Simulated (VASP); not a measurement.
Given:

```yaml
crystal:
  lattice:
    - [5.63003, 0.00000, 0.00000]
    - [-2.81501, 4.87575, 0.00000]
    - [0.00000, 0.00000, 4.50392]
  atoms:
    - { symbol: Ti, position: [0.34349, 0.17174, 0.75000] }
    - { symbol: Ti, position: [0.65651, 0.82826, 0.25000] }
    - { symbol: Ti, position: [0.17174, 0.34349, 0.25000] }
    - { symbol: Ti, position: [0.82826, 0.65651, 0.75000] }
    - { symbol: Ti, position: [0.82826, 0.17174, 0.75000] }
    - { symbol: Ti, position: [0.17174, 0.82826, 0.25000] }
    - { symbol: Si, position: [0.33333, 0.66667, 0.75000] }
    - { symbol: Si, position: [0.66667, 0.33333, 0.25000] }
```

These are r2SCAN meta-GGA, VASP's PBE PAW potentials (set 64) (plane waves; VASP) values and carry that method's errors. Run with 400 eV cut-off, 7×7×8 Γ-centred mesh, tetrahedra with Blöchl corrections, potentials Ti_sv Si.

### Question
Tabulate the total density of states (states/eV per cell) against energy (eV; zero at the valence-band maximum or, without a gap, the Fermi level).

### Answer

```
E (eV) | DOS (states/eV)
    -9.99 | # 0.54
    -9.41 | #### 1.58
    -8.83 | #### 1.61
    -8.35 | ######## 3.32
    -7.77 |  0.00
    -7.19 |  0.00
    -6.61 |  0.00
    -6.03 |  0.00
    -5.55 | # 0.42
    -4.97 | ####### 2.86
    -4.39 | ########## 3.92
    -3.81 | ######## 3.07
    -3.23 | ########### 4.32
    -2.75 | ########################## 10.4
    -2.17 | ###################### 8.73
    -1.59 | ######### 3.65
    -1.01 | ###################### 8.67
    -0.53 | ########################## 10.5
     0.05 | ################### 7.51
     0.63 | ############################## 12.0
```
The table stops here because the run's 48 bands don't hold all the states higher up, where Ti d states continue.
Within 2 eV below the Fermi level the largest weight inside VASP's projection spheres is Ti d.

The structure comes from a computed database's Ti3Si entry (P6_3/mmc); how it stands against other phases isn't given here. It was relaxed first.
